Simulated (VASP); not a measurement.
Given:

```cif
data_F2Pb
_chemical_formula_sum 'Pb1 F2'
_space_group_name_H-M_alt 'P 1'
_space_group_IT_number 1
_cell_length_a 4.18486
_cell_length_b 4.18486
_cell_length_c 4.18486
_cell_angle_alpha 60.000
_cell_angle_beta 60.000
_cell_angle_gamma 60.000
loop_
_space_group_symop_operation_xyz
  'x, y, z'
loop_
_atom_site_label
_atom_site_type_symbol
_atom_site_fract_x
_atom_site_fract_y
_atom_site_fract_z
_atom_site_occupancy
Pb1 Pb 0.00000 0.00000 0.00000 1
F1 F 0.25000 0.25000 0.25000 1
F2 F 0.75000 0.75000 0.75000 1
```

Computed with r2SCAN meta-GGA, VASP's PBE PAW potentials (set 64) (plane waves; VASP). Settings: 600 eV cut-off, 6×6×6 Γ-centred mesh, Gaussian smearing of 0.050 eV, potentials Pb_d F.

Each relaxation starts from this cell; other phases were not tried.

Task: The cell is relaxed at 5 GPa. What happens?

Result: The volume per atom goes from 17.27 to 16.33 Å³ (-5.5 %), and the conventional cubic cell (the cell given above is the primitive one) becomes a = 5.8079 Å, b = 5.8079 Å, c = 5.8079 Å, α = 90.00°, β = 90.00°, γ = 90.00°, space group Fm-3m. The gap on the mesh goes from 4.96 to 4.94 eV.

Task: The cell is relaxed at 20 GPa. What happens?

Result: The volume per atom goes from 17.27 to 14.56 Å³ (-15.7 %), and the conventional cubic cell becomes a = 5.591 Å, b = 5.591 Å, c = 5.591 Å, α = 90.00°, β = 90.00°, γ = 90.00°, space group Fm-3m. The gap on the mesh goes from 4.96 to 4.83 eV.

Failed runs are left out, and for metals the shear rows, which the mesh's noise covers.

The compound is PbF2 in the fluorite structure, the β form.
